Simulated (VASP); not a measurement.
# CHBrClF, NMR shieldings: which settings are enough?

CHBrClF, molecule in box, 5 atoms in the cell. PBE, GIPAW shieldings; PAW potentials F_h, C_h, Cl_h, Br, H_h (PBE set). VASP 6.6.1.

Wanted: isotropic shielding within 3 ppm; span within 6 ppm.

Isolated molecule: yes.

POSCAR of the starting run:
```
HCBrClF
1.0
   10.7300000000      0.0000000000      0.0000000000
    0.0000000000     10.1000000000      0.0000000000
    0.0000000000      0.0000000000     10.4800000000
F C Cl Br H
1 1 1 1 1
Direct
    0.4533923523      0.5132277188      0.6184494294
    0.5017148201      0.5069801980      0.5007967576
    0.6272040988      0.3958811921      0.4988024790
    0.3727959012      0.4560099010      0.3815505706
    0.5350046542      0.6041188079      0.4719608721
```

The series start from ENCUT (eV): 900; Vacuum around the molecule (Å): 8; EDIFF (eV): 1e-8; PREC: Accurate; Projectors: LREAL = F, NLSPLINE = T; LNMR_SYM_RED: yes; ALGO: Normal. Each series keeps the choices made before it, and each single choice may use up half of a tolerance.

## ENCUT (eV)

| ENCUT (eV) | Isotropic shielding, largest deviation (ppm) | Span, largest deviation (ppm) | Time (s) |
|---|---|---|---|
| 650 | 8.2 | 5.3 | 277 |
| 800 | 0.9 | 0.9 | 364 |
| 900 | 0.4 | 0.2 | 488 |
| 1050 | 0.5 | 0.2 | 653 |
| 1200 (reference) | 0.0 | 0.0 | 832 |

Chosen: 800, the loosest value from which every tighter one stays within half of the tolerance.

## Vacuum around the molecule (Å)

| Vacuum around the molecule (Å) | Isotropic shielding, largest deviation (ppm) | Span, largest deviation (ppm) | Time (s) |
|---|---|---|---|
| 6 | 53.3 | 15.8 | 176 |
| 8 | 4.9 | 1.0 | 364 |
| 10 | 0.4 | 0.1 | 703 |
| 12 (reference) | 0.0 | 0.0 | 1200 |

Chosen: 10.

## EDIFF (eV)

| EDIFF (eV) | Isotropic shielding, largest deviation (ppm) | Span, largest deviation (ppm) | Time (s) |
|---|---|---|---|
| 0.0001 | 4.7 | 4.5 | 491 |
| 1e-5 | 0.9 | 0.9 | 546 |
| 1e-6 | 0.2 | 0.4 | 597 |
| 1e-7 (reference) | 0.0 | 0.0 | 688 |

Chosen: 1e-5.

A joint check of all choices isn't shown.

## The input

INCAR:
```
SYSTEM = HCBrClF
ALGO = Normal
EDIFF = 1E-5
ENCUT = 800
GGA = PE
ISMEAR = 0
LASPH = .TRUE.
LCHARG = .FALSE.
LCHIMAG = .TRUE.
LNMR_SYM_RED = .TRUE.
LREAL = .FALSE.
LWAVE = .FALSE.
NELM = 120
NLSPLINE = .TRUE.
PREC = Accurate
SIGMA = 0.01
```

KPOINTS:
```
k-points
0
Gamma
  1 1 1
```

POSCAR:
```
HCBrClF
1.0
   12.7300000000      0.0000000000      0.0000000000
    0.0000000000     12.1000000000      0.0000000000
    0.0000000000      0.0000000000     12.4800000000
F C Cl Br H
1 1 1 1 1
Direct
    0.4607148421      0.5110413190      0.5994671490
    0.5014454061      0.5058264463      0.5006690721
    0.6072191658      0.4130909124      0.4989943894
    0.3927808342      0.4632809917      0.4005328510
    0.5295051013      0.5869090876      0.4764543221
```

Commands:
```
cat potpaw_PBE.64/F_h/POTCAR potpaw_PBE.64/C_h/POTCAR potpaw_PBE.64/Cl_h/POTCAR potpaw_PBE.64/Br/POTCAR potpaw_PBE.64/H_h/POTCAR > POTCAR
mpirun -np 4 vasp_std > vasp.out
```

The chosen input took VASP 6.6.1 546 s on 4 cores (Intel Xeon 6975P-C (Granite Rapids)), a shared host.

## An input that fails: smearing far too wide

It runs to its end, but against the unchanged starting input it is off by 1722.6 ppm in the isotropic shielding, 1769.3 ppm in the span.

Changes against the starting input:
```
- ISMEAR = 0
- SIGMA = 0.01
+ ISMEAR = 2
+ SIGMA = 2.0
```
